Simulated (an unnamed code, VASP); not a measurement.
## Cross-check of Ge (bilayer of germanene) between VASP and the unnamed code

Aim: how closely do two programs agree when they are given the same cell, functional and k mesh? The cell is taken from a series of runs on this material, whose earlier steps may have relaxed or scaled it; both programs get it as it stands.

Method: plane waves, with VASP 6.6.1 beside it; single point at PBE with D3(BJ) and single point at PBE with D3(BJ), spin-orbit coupling, in the unnamed code.

### Step 1. The structure

The cell holds 4 atoms: 4 Ge. Its edges and angles: a = 4.037 Å, b = 4.037 Å, c = 21.496 Å, α = 90.0°, β = 90.0°, γ = 120.0°. As first built, before any earlier steps moved the atoms: upper sheet same orientation, shifted by (0.33, 0.67). Vacuum lies along c.

### Step 2. VASP: single point, PBE with D3(BJ)

With cell and atoms fixed, the geometry can't cause a difference; cores, projectors, grids and the points listed under the comparison can.

Lines of VASP's logs that name or quote its potential files are left out.

File INCAR:

```
SYSTEM = Ge
PREC = Accurate
ENCUT = 610
EDIFF = 1E-06
NELM = 100
ISMEAR = 0
SIGMA = 0.03
LREAL = .FALSE.
ALGO = Normal
GGA = PE
IVDW = 12
NBANDS = 34
LORBIT = 11
LWAVE = .FALSE.
LCHARG = .FALSE.
KPAR = 2
ISIF = 0
LDIPOL = .TRUE.
IDIPOL = 3
DIPOL = 0.5 0.5 0.5
LVHAR = .TRUE.
```

File POSCAR:

```
Ge
1.0
    4.0367434961      0.0000000000      0.0000000000
   -2.0183717481      3.4959224162      0.0000000000
    0.0000000000      0.0000000000     21.4961784408
Ge
4
Direct
    0.3333333300      0.6666666700      0.3954191200
    0.6666666700      0.3333333300      0.4278941600
    0.6666666700      0.3333333300      0.5721058400
    0.0000000000      0.0000000000      0.6045808800
```

File KPOINTS:

```
Automatic mesh
0
Gamma
9 9 1
0 0 0
```

PAW data sets: Ge_d_GW (PBE family, release 64).

On the command line:

```sh
mpirun -np 2 vasp_std
```

Numbers of over 12 decimals in the logs are rounded to 6 here.

What it wrote:

```text
[banner, memory and clock lines left out]
running    2 mpi-ranks, on    1 nodes
 distrk:  each k-point on    1 cores,    2 groups
 distr:  one band on    1 cores,    1 groups

 POSCAR found type information on POSCAR Ge
 POSCAR found :  1 types and       4 ions
 LDA part: xc-table for (Slater+PW92), standard interpolation
 POSCAR, INCAR and KPOINTS ok, starting setup
 FFT: planning ... GRIDC
 FFT: planning ... GRID_SOFT
 FFT: planning ... GRID
 WAVECAR not read
 entering main loop
       N       E                     dE             d eps       ncg     rms          rms(c)
DAV:   1     0.569521278285E+03    0.56952E+03   -0.31328E+04   934   0.391E+03
DAV:   2     0.124225831127E+03   -0.44530E+03   -0.44116E+03   880   0.914E+02
DAV:   3     0.560549066826E+01   -0.11862E+03   -0.11761E+03  1226   0.301E+02
DAV:   4    -0.145335403638E+02   -0.20139E+02   -0.20123E+02  1464   0.149E+02
DAV:   5    -0.165449980154E+02   -0.20115E+01   -0.20113E+01  1200   0.529E+01    0.850E+00
DAV:   6    -0.165463821742E+02   -0.13842E-02   -0.15841E+00  1528   0.129E+01    0.299E+00
DAV:   7    -0.164756186145E+02    0.70764E-01   -0.13425E-01  1224   0.552E+00    0.121E+00
DAV:   8    -0.164576776929E+02    0.17941E-01   -0.66938E-02  1224   0.352E+00    0.198E-01
DAV:   9    -0.164579602790E+02   -0.28259E-03   -0.12829E-02  1376   0.293E+00    0.170E-01
DAV:  10    -0.164572741884E+02    0.68609E-03   -0.32961E-03  1368   0.867E-01    0.909E-02
DAV:  11    -0.164569111911E+02    0.36300E-03   -0.10079E-03  1096   0.951E-01    0.467E-02
DAV:  12    -0.164568610596E+02    0.50131E-04   -0.31603E-04  1024   0.123E+00    0.352E-02
DAV:  13    -0.164571371464E+02   -0.27609E-03   -0.16102E-04  1304   0.276E-01    0.274E-02
DAV:  14    -0.164574626106E+02   -0.32546E-03   -0.10571E-04   996   0.175E-01    0.104E-02
DAV:  15    -0.164575830169E+02   -0.12041E-03   -0.39456E-05  1092   0.205E-01    0.493E-03
DAV:  16    -0.164576654322E+02   -0.82415E-04   -0.10358E-05   984   0.112E-01    0.381E-03
DAV:  17    -0.164576898336E+02   -0.24401E-04   -0.26483E-06   718   0.103E-01    0.264E-03
DAV:  18    -0.164577055001E+02   -0.15667E-04   -0.16514E-06   702   0.346E-02    0.731E-04
DAV:  19    -0.164577101131E+02   -0.46129E-05   -0.10097E-06   692   0.246E-02    0.988E-04
DAV:  20    -0.164577244352E+02   -0.14322E-04   -0.65537E-07   612   0.479E-02    0.592E-04
DAV:  21    -0.164577293732E+02   -0.49380E-05   -0.20497E-07   674   0.293E-02    0.492E-04
DAV:  22    -0.164577334432E+02   -0.40700E-05   -0.58437E-07   610   0.722E-03    0.846E-04
DAV:  23    -0.164577342204E+02   -0.77725E-06   -0.23942E-07   688   0.105E-02
   1 F= -.17337967E+02 E0= -.17337549E+02  d E =-.835836E-03
```

OUTCAR, selected parts (step 2):

```text
ion  position               nearest neighbor table
   1  0.333  0.667  0.395-   2 2.43   2 2.43   2 2.43
   2  0.667  0.333  0.428-   1 2.43   1 2.43   1 2.43   3 3.10
   3  0.667  0.333  0.572-   4 2.43   4 2.43   4 2.43   2 3.10
   4  0.000  0.000  0.605-   3 2.43   3 2.43   3 2.43

  LATTYP: Found a hexagonal cell.
 ALAT       =     4.0367434961
 C/A-ratio  =     5.3251286493

 Subroutine GETGRP returns: Found 12 space group operations
 (whereof  6 operations were pure point group operations)

The static configuration has the point symmetry C_3v.
 The point group associated with its full space group is D_3d.

 Found     12 irreducible k-points:

   k-points           NKPTS =     12   k-points in BZ     NKDIM =     12   number of bands    NBANDS=     34

   dimension x,y,z NGX =    36 NGY =   36 NGZ =  180
   dimension x,y,z NGXF=    72 NGYF=   72 NGZF=  360

   ENCUT  =  610.0 eV  44.83 Ry    6.70 a.u.   8.13  8.13 43.29*2*pi/ulx,y,z

   NELECT =      56.0000    total number of electrons

 k-points in reciprocal lattice and weights: Automatic mesh
   0.00000000  0.00000000  0.00000000       0.012
   0.11111111  0.00000000  0.00000000       0.074
   0.22222222  0.00000000  0.00000000       0.074
   0.33333333 -0.00000000  0.00000000       0.074
   0.44444444  0.00000000  0.00000000       0.074
   0.11111111  0.11111111  0.00000000       0.074
   0.22222222  0.11111111  0.00000000       0.148
   0.33333333  0.11111111  0.00000000       0.148
   0.44444444  0.11111111  0.00000000       0.074
   0.22222222  0.22222222  0.00000000       0.074
   0.33333333  0.22222222  0.00000000       0.148
   0.33333333  0.33333333  0.00000000       0.025

 dipolmoment           0.000000      0.000000     -0.000000 electrons x Angstroem

 average (electrostatic) potential at core
       1 -36.7934       2 -36.8723       3 -36.8723       4 -36.7934

 E-fermi :  -2.4431

 k-point     1 :       0.0000    0.0000    0.0000
  band No.  band energies     occupation
    ...
     24      -5.0095      2.00000
     25      -2.9682      2.00000
     26      -2.9682      2.00000
     27      -2.7284      2.00000
     28      -2.7284      2.00000
     29      -1.9860      0.00000
     30      -1.6690      0.00000
     31      -0.4968      0.00000
     32       1.3622      0.00000
     33       1.3761      0.00000
    ...

 k-point     2 :       0.1111    0.0000    0.0000
  band No.  band energies     occupation
    ...
     24      -5.3560      2.00000
     25      -4.2624      2.00000
     26      -3.6438      2.00000
     27      -3.2474      2.00000
     28      -2.9805      2.00000
     29      -0.7820      0.00000
     30      -0.6196      0.00000
     31      -0.4849      0.00000
     32       1.2128      0.00000
     33       1.5246      0.00000
    ...

 k-point     3 :       0.2222    0.0000    0.0000
  band No.  band energies     occupation
    ...
     24      -6.6866      2.00000
     25      -5.1983      2.00000
     26      -3.7851      2.00000
     27      -3.7739      2.00000
     28      -3.4925      2.00000
     29      -0.9500      0.00000
     30      -0.4530      0.00000
     31      -0.2043      0.00000
     32       1.5298      0.00000
     33       1.9982      0.00000
    ...

 Edisp (eV)   -0.88023

  energy-cutoff  :      610.00
  volume of cell :      303.36
      direct lattice vectors                 reciprocal lattice vectors
     4.036743496  0.000000000  0.000000000     0.247724435  0.143023769  0.000000000
    -2.018371748  3.495922416  0.000000000     0.000000000  0.286047538  0.000000000
     0.000000000  0.000000000 21.496178441     0.000000000  0.000000000  0.046519897

 POSITION                                       TOTAL-FORCE (eV/Angst)
 -----------------------------------------------------------------------------------
     -0.00000      2.33061      8.50000        -0.000000      0.000000     -0.044866
      2.01837      1.16531      9.19809        -0.000000     -0.000000      0.414124
      2.01837      1.16531     12.29809         0.000000     -0.000000     -0.414124
      0.00000      0.00000     12.99618         0.000000     -0.000000      0.044866
 -----------------------------------------------------------------------------------
    total drift:                               -0.000008      0.000005      0.000006

  FREE ENERGIE OF THE ION-ELECTRON SYSTEM (eV)
  ---------------------------------------------------
  free  energy   TOTEN  =       -17.3379667341 eV

  energy  without entropy=      -17.3371308977  energy(sigma->0) =      -17.33754882

 vacuum level on the upper side and lower side of the slab         2.123         2.123

 total charge
# of ion       s       p       d       tot
------------------------------------------
    1        1.166   1.104   9.989  12.259
    2        1.154   1.105   9.994  12.253
    3        1.154   1.105   9.994  12.253
    4        1.166   1.104   9.989  12.259
--------------------------------------------------
tot          4.640   4.418  39.967  49.024

[... 3 further parts left out ...]
```

Dispersion corrections of this kind ignore metallic screening and tend to overbind metals.

### Step 3. The unnamed code: single point, PBE with D3(BJ)

The unnamed code runs on its default PAW (the set named soft_2) files.

The same cell, functional, mesh and smearing now go to the unnamed code, which takes its cutoff from its data sets.

File input.yaml:

```yaml
crystal:
  lattice:
    - [4.0367434961, 0.0, 0.0]
    - [-2.0183717481, 3.4959224162, 0.0]
    - [0.0, 0.0, 21.4961784408]
  atoms:
    - { symbol: Ge, position: [0.33333333, 0.66666667, 0.39541912] }
    - { symbol: Ge, position: [0.66666667, 0.33333333, 0.42789416] }
    - { symbol: Ge, position: [0.66666667, 0.33333333, 0.57210584] }
    - { symbol: Ge, position: [0.0, 1.0, 0.60458088] }
hamiltonian:
  xc: pbe
  pseudopotentials: { kind: paw }
  dispersion: d3bj
kpoints:
  mp_grid: { grid: [9, 9, 1] }
scf:
  occupations: { method: gaussian, width: 0.03 }
  n_extra_bands: 5
efield:
  axis: 3
  dipole_correction: true
  ramp_width: 0.04
output:
  forces: true
  eigenvalues: true
```

On the command line:

```sh
dft run input.yaml --threads 2 --pin off --max-ram 4608MiB --backend cpu --events-out ev --progress --plain --runs-dir out
```

What it wrote:

```text
scf.n_extra_bands = 5 over 28 filled bands (N_el = 56.0): the run solves 33 bands
Engine: dft, aarch64-unknown-linux-gnu
Pseudopotentials: kind: paw
Pseudopotential: Ge, paw, valence charge 14, recommended cutoff 420 eV (normal), Ge.paw
Functional definition: PBE
  parameter kappa = 0.804
  parameter beta = 0.066725
  exchange = pbe_x(kappa = kappa, mu = beta*pi^2/3)
  correlation = pbe_c(beta = beta)
Crystal: 4 atoms, lattice volume = 303.357 Å³
Basis set: ecut = 420 eV, 5951 PW (Γ), exchange–correlation on 54×54×288 points (8 copies of the dense FFT grid, shifted against one another)
Bands: 33, of which v1, the nominal top of the filled ones, is band 28 counted from 1 (27 counted from 0)
Symmetry: 6 space group operations
k-points: 12 of 81 (time reversal used)
Non-local potential: Ge, projectors of the file, l = 0: 2, l = 1: 2, l = 2: 3, l = 3: 1
PAW form: soft (Blöchl's): semilocal exchange-correlation on the pseudo side does not see the compensation charge
PAW one-centre angular grid: Ge, 590 points (default); XC on 64 Gauss nodes
Initial density: superposition of atomic densities (neutral atoms: chi_scale 0, normalization atom), corrected by the library's trained network
Initial wavefunctions: pseudopotential atomic-orbital guess
Functional: x = pbe(κ = 0.804, μ = 0.219515), c = pbe(β = 0.066725)
SCF iter   1: F=—  HF=-17179.220530 eV  |F-HF|=—  |Δ(HF+E_count)|=         —  Δρ=1.69e-3  dr2=1.46e-2  ethr=1.77e-3  p=0.000 e·Å  D=4.75e-14 V/Å  ΔV_dip=-0.00 eV  dr2_dipole=7.54e-8  V_vac-E_F(+/−)=4.58/4.58 eV  ⟨swp⟩=7.1  Hψ=1673  notcnv=0
efield: sawtooth ramp at fractional position 0.9800 (placed from the atoms, in the widest stretch of the axis that holds none; the zero of the levels goes with the place), width 0.0400; the density the first Hamiltonian is built on has a dipole p = 0.000 e·Å; the dipole correction subtracts the counter field D = 4.75e-14 V/Å, which shifts the + side's vacuum level by -0.00 eV against the − side's; the planar-averaged density in the ramp window peaks in size at 1.1e-5 e/Å³
preconditioner: auto → LDOS  [metal: Δε(μ)=0.000 eV  Ē_g=21.552 eV  σ=0.030 eV  W_gap=0.00  n_scr=56 (ndim 8)  ℏωp=16.0 eV  f_vac=0.625  D(μ)=1.86/eV (n_scr^D=6)  β→1.0]
SCF iter   2: F=—  HF=-17179.217439 eV  |F-HF|=—  |Δ(HF+E_count)|=   3.09e-3  Δρ=8.96e-4  dr2=3.51e-3  ethr=2.61e-5  p=0.000 e·Å  D=1.03e-5 V/Å  ΔV_dip=-0.00 eV  dr2_dipole=1.25e-7  V_vac-E_F(+/−)=4.56/4.56 eV  ⟨swp⟩=2.4  Hψ=886  notcnv=0  defer=11
SCF iter   3: F=—  HF=-17179.216701 eV  |F-HF|=—  |Δ(HF+E_count)|=   7.39e-4  Δρ=2.82e-4  dr2=2.66e-4  ethr=6.27e-6  p=-0.000 e·Å  D=-3.64e-7 V/Å  ΔV_dip=0.00 eV  dr2_dipole=1.81e-9  V_vac-E_F(+/−)=4.57/4.57 eV  ⟨swp⟩=2.1  Hψ=771  notcnv=0  defer=11
SCF iter   4: F=—  HF=-17179.216642 eV  |F-HF|=—  |Δ(HF+E_count)|=   5.82e-5  Δρ=1.04e-4  dr2=5.44e-5  ethr=4.74e-7  p=-0.000 e·Å  D=-1.87e-6 V/Å  ΔV_dip=0.00 eV  dr2_dipole=6.78e-9  V_vac-E_F(+/−)=4.56/4.56 eV  ⟨swp⟩=2.0  Hψ=722  notcnv=0  defer=11
SCF iter   5: F=—  HF=-17179.216549 eV  |F-HF|=—  |Δ(HF+E_count)|=   9.33e-5  Δρ=3.09e-5  dr2=8.06e-6  ethr=9.72e-8  p=-0.000 e·Å  D=-3.18e-7 V/Å  ΔV_dip=0.00 eV  dr2_dipole=2.15e-10  V_vac-E_F(+/−)=4.56/4.56 eV  ⟨swp⟩=2.0  Hψ=723  notcnv=0  defer=11
SCF iter   6: F=—  HF=-17179.216551 eV  |F-HF|=—  |Δ(HF+E_count)|=   2.20e-6  Δρ=1.08e-5  dr2=4.62e-7  ethr=1.44e-8  p=0.000 e·Å  D=2.73e-7 V/Å  ΔV_dip=-0.00 eV  dr2_dipole=1.29e-11  V_vac-E_F(+/−)=4.56/4.56 eV  ⟨swp⟩=3.0  Hψ=710  notcnv=0  defer=11
SCF iter   7: F=-17179.216551 eV  HF=-17179.216551 eV  |F-HF|=2.72e-8  |Δ(HF+E_count)|=   1.13e-7  Δρ=3.01e-6  dr2=6.32e-8  ethr=1.79e-10  p=0.000 e·Å  D=7.10e-8 V/Å  ΔV_dip=-0.00 eV  dr2_dipole=3.84e-12  V_vac-E_F(+/−)=4.56/4.56 eV  ⟨swp⟩=10.2  Hψ=1791  notcnv=0
SCF 1 converged in 7 iterations: F = -17179.216551 eV  dr2 = 6.32e-8
  greatest PAW one-centre occupation: 0.998 electrons in one spin orbital (limit 2), on the Ge atom at site 0 (counted from 0), in its partial waves of l = 2
SCF converged after 7 iterations
Free energy (F): -17179.216551 eV
Harris-Foulkes:  -17179.216551 eV  (|F-HF|=2.72e-8)
Internal energy: -17179.215716 eV  (E = F + TS)
E sigma→0 (E₀):  -17179.216134 eV
Entropy (-TS):   -0.000836 eV (-0.209 meV/atom)
Fermi energy:    -0.750857 eV
Dipole field:    D = -0.000002 V/Å  (p = -0.000003 e·Å, saw-weighted, corrected)
Work function:   Φ+ = 4.5636 eV   Φ− = 4.5635 eV
Levels:          The Fermi level and band energies are counted from a zero that moves with the ramp; work functions are not
--- Per-component energies (eV) ---
  E_band       = -1092.782245
  E_kinetic    = 440.539929
  E_local      = -43947.778014  (includes V_loc(G=0)·N_el)
  E_nonlocal   = 1668.923720
  E_hartree    = 21120.834416
  E_xc         = -299.423054
  E_vxc        = -254.222358  (∫ρ·V_xc dr)
  E_paw        = -8074.054478  (= ΣΔE_a)
  E_vpaw       = -1241.905168  (= ΣTr[D̂ρ^β])
  E_aug_tail   = 0.001331  (compensation charges beyond the density's cutoff)
  E_efield     = 0.000000  (sawtooth field / dipole correction)
  E_vefield    = 0.000000  (∫n·V_field dr)
  E_ewald      = 11912.620774
  E_disp       = -0.880341  (pairwise vdW)
  E_smearing   = -0.000836  (= −TS)
  E_closure    = 0.000000  (closes the sum)
  Σ components = -17179.216551   (vs F -17179.216551, Δ=0.00e0)
--- Forces (eV/Å), atoms counted from 1 ---
  atom   1  Ge    -0.00000000     0.00000000    -0.03890412
  atom   2  Ge     0.00000000    -0.00000000     0.40923373
  atom   3  Ge    -0.00000000     0.00000000    -0.40923518
  atom   4  Ge     0.00000000     0.00000000     0.03890536
  max |Σ_I F_I| component: 2.07e-7 eV/Å
--- Band table (eV; the first three rows and the last of 12) ---
  k-point 0: bands = [... 24 lower, -1.2751, -1.2751, -1.0358, -1.0358, -0.2854, 0.0325, 1.1934, 3.0473, ... 1 higher]
  k-point 1: bands = [... 24 lower, -2.5652, -1.9479, -1.5538, -1.2873, 0.9144, 1.0754, 1.2074, 2.8987, ... 1 higher]
  k-point 2: bands = [... 24 lower, -3.5014, -2.0904, -2.0801, -1.7981, 0.7412, 1.2384, 1.4885, 3.2210, ... 1 higher]
  k-point 11: bands = [... 24 lower, -4.4281, -4.4281, -2.1128, -0.7509, -0.7509, 0.9642, 3.6567, 3.6567, ... 1 higher]
```

Run time: 7.7 s. Hardware: 2 threads of Arm Neoverse N1, shared host; peak memory 0.44 GiB.

### Step 4. Side by side

Known differences besides the PAW data sets themselves: the cutoff is 420 eV in the unnamed code and 610 eV in VASP; VASP leaves aspherical gradient terms in its spheres out (LASPH is not set), the unnamed code keeps them. Total energies have different zeros and are not compared.

The two programs side by side:

| quantity | unnamed code | VASP | difference |
| --- | --- | --- | --- |
| work function, lower of the two faces (eV) | 4.56 | 4.57 | 0.00 |
| work function, higher of the two faces (eV) | 4.56 | 4.57 | 0.00 |

Forces (eV/Å; atoms numbered as in POSCAR):

| atom | unnamed code x, y, z | VASP x, y, z |
| --- | --- | --- |
| Ge1 | 0.000, 0.000, -0.039 | 0.000, 0.000, -0.045 |
| Ge2 | 0.000, 0.000, 0.409 | 0.000, 0.000, 0.414 |
| Ge3 | 0.000, 0.000, -0.409 | 0.000, 0.000, -0.414 |
| Ge4 | 0.000, 0.000, 0.039 | 0.000, 0.000, 0.045 |

The forces differ by 3.1 meV/Å r.m.s., which is 1.9 % of the r.m.s. force of 0.17 eV/Å (both taken over all components).

### Step 5. Further runs

How far does this hang on the set-up? Further runs change one program's set-up at a time, as the table lists.

| run | r.m.s. force difference (meV/Å) |
| --- | --- |
| as above | 3.1 |
| VASP with the data sets Ge_h and a cutoff of 660 eV | 8.2 |

(Part 1 of 2 ends here.)

[Lines on the potential files, build, host, timing and source positions are cut from VASP's logs without a mark.]

[Logs are printed without paths, hosts, clocks, repeated set-up lines and the standing remarks that a program may print on its own settings, such as how far it seeks lower states.]

[Hosts, paths, dates, database ids (printed as entryN), source tags and the programs' standing remarks are cut or masked in the printed files.]
